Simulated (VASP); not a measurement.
Here is the system:

```
CELL_PARAMETERS angstrom
      0.00000     2.92500     2.92500
      2.92500     0.00000     2.92500
      2.92500     2.92500     0.00000
ATOMIC_POSITIONS crystal
  Hg 0.00000 0.00000 0.00000
  S  0.25000 0.25000 0.25000
```

Level of theory: MS2 meta-GGA, VASP's PBE PAW potentials (set 64) (plane waves; VASP 6.6.1). Run with 520 eV cut-off, 7×7×7 Γ-centred mesh, Gaussian smearing of 0.050 eV, potentials Hg S.

Energy and stress use the plane-wave basis of the starting cell.

### Question
The ions, cell shape and volume are relaxed. Predict the relaxed structure.

### Answer

```
CELL_PARAMETERS angstrom
      0.00000     2.96465     2.96465
      2.96465     0.00000     2.96465
      2.96465     2.96465     0.00000
ATOMIC_POSITIONS crystal
  Hg 0.00000 0.00000 0.00000
  S  0.25000 0.25000 0.25000
```
Space group F-43m (216), at a tolerance of 0.03 Å.

### Question
How do energy and volume change from the first to the last step?

### Answer
The energy (σ→0) changes by -8.0 meV/atom and the volume by +4.1 %, in 3 ionic steps.

The compound is HgS in the zinc blende structure, metacinnabar; cinnabar is the stable form. This run relaxes it. Symmetry was kept, so distortions that lower it aren't found.
